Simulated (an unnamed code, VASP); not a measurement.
# Cu6Ru: VASP beside the unnamed code

```
Cu Ru
1.0
    -3.10753    3.10753    3.10753
     3.10753   -3.10753    3.10753
     3.10753    3.10753   -3.10753
Cu Ru
6 1
Direct
  0.00000 0.29139 0.29139
  0.00000 0.70861 0.70861
  0.29139 0.00000 0.29139
  0.70861 0.00000 0.70861
  0.29139 0.29139 0.00000
  0.70861 0.70861 0.00000
  0.00000 0.00000 0.00000
```

Change from the starting cell: species swapped into the RhF6 type (Im-3m, No. 229).

Alike in both runs: task single point; functional PBE; k mesh 4 × 4 × 4; occupations gaussian, width 0.1 eV; no spin polarisation.

```csv
,VASP,unnamed code
version,VASP 6.6.1,unnamed code
potentials or method,"VASP PAW PBE potentials, release 64 (Cu, Ru_pv)","scalar-relativistic, plane waves, PAW"
plane-wave cutoff (eV),520,420
valence electrons in the cell,80,130
```

```tsv
	VASP	unnamed code	unnamed code less VASP
gap on the k mesh at the Fermi level (eV)	none	none	-
rms of the force components (eV/Å)	10.371	10.246	-0.1250
```

Atom by atom the forces differ by 0.125 eV/Å (rms over components). A gap of «none» marks a metal or a gap that the smearing closes. The two sets of potentials don't hold the same shells in valence.

Caveats: forces of over 1 eV/Å show positions far from the minimum, so gaps and moduli don't describe the material at rest.

How long it took:

|  | VASP | unnamed code |
| --- | --- | --- |
| wall time | not given | 7 s |
| run on | 1 core | 1 thread |
| processor | Intel Xeon 6975P-C (Granite Rapids) | AMD EPYC 7R43 (Zen 3) |
| launch command | `mpirun -np 1 vasp_std > vasp.out` | `dft run input.yaml --threads 1 --pin off --max-ram 2048MiB --backend cpu --events-out ev --progress --plain --runs-dir out` |

Each time is that of a single run on a shared host, so it is rough. A run may also have computed things that aren't shown. The unnamed code was a development build.
